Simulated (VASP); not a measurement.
# Li4Bi4O7 (a cell with a defect): single point with PBE

Crystal: Li4Bi4O7 (a cell with a defect).

```
O Bi Li
1.0
     0.02772    0.02941    4.95852
     0.02122   -5.25883   -0.03066
     9.07391    2.57794   -2.41387
O Bi Li
7 4 4
Direct
  0.06813 0.29530 0.19520
  0.79303 0.62408 0.80753
  0.58772 0.90394 0.16307
  0.35225 0.13741 0.81521
  0.19177 0.92228 0.38076
  0.67324 0.45890 0.39725
  0.34221 0.52167 0.58549
  0.10981 0.85771 0.16281
  0.91385 0.11498 0.81565
  0.59442 0.33163 0.17987
  0.37911 0.70118 0.82784
  0.53772 0.24926 0.49791
  0.04197 0.66866 0.46805
  0.43627 0.75178 0.48432
  0.04954 0.26970 0.49785
```

The cell was built by a generator and needn't be a form met in nature.

```yaml
Program: VASP 6.6.1
Task: single point
Functional: PBE
Potentials_or_basis: VASP PAW PBE potentials, release 64 (O, Bi_d, Li_sv)
Cutoff: 520 eV
k_mesh: 3 × 3 × 2
Occupations: fermi-dirac, width 0.1 eV
Spin: no spin polarisation
Dipole_correction: no
Further_INCAR_settings: LREAL = Auto; ALGO = Fast; EDIFF = 1e-06; NBANDS = 70
```

| Property | Result |
| --- | --- |
| Largest force | 2.400 eV/Å |
| Band gap on the k mesh | none (metal or under the smearing width) |

Forces in eV/Å, atoms in the order of the input:
```
O    0.137  0.418  0.007
O    0.920 -0.327  0.714
O   -0.131 -0.203 -0.422
O    0.087  0.637  0.821
O    2.386 -0.134 -0.228
O    1.957 -0.013  1.013
O    0.550 -0.746 -2.014
Bi  -1.351 -0.607 -0.573
Bi  -0.736 -0.844 -1.417
Bi  -1.873 -0.070  0.699
Bi  -1.726  1.043  1.189
Li   0.165 -0.337 -0.467
Li  -0.306 -0.332 -1.158
Li   0.297  0.767  1.856
Li  -0.375  0.745 -0.018
```

Levels at points of the mesh, in eV from the Fermi level:
| k point | band 54 | band 55 | band 56 | band 57 | band 58 | band 59 | band 60 | band 61 |
| --- | --- | --- | --- | --- | --- | --- | --- | --- |
| (0.00, 0.00, 0.00) | -2.79 | -2.43 | -2.08 | -0.04 | 1.89 | 2.08 | 2.62 | 2.80 |
| (0.00, 0.00, 0.50) | -2.76 | -2.45 | -2.12 | 0.05 | 1.76 | 1.97 | 2.40 | 2.77 |

Run time: 30 min on 1 thread of AMD EPYC 7R13 Processor (Zen 3), on a shared host, peak memory 0.37 GiB.

Caveat: the k mesh is coarse (spacing up to 0.44 Å⁻¹), so the values aren't converged; spin-orbit coupling is left out, which moves the levels of the heavy elements.
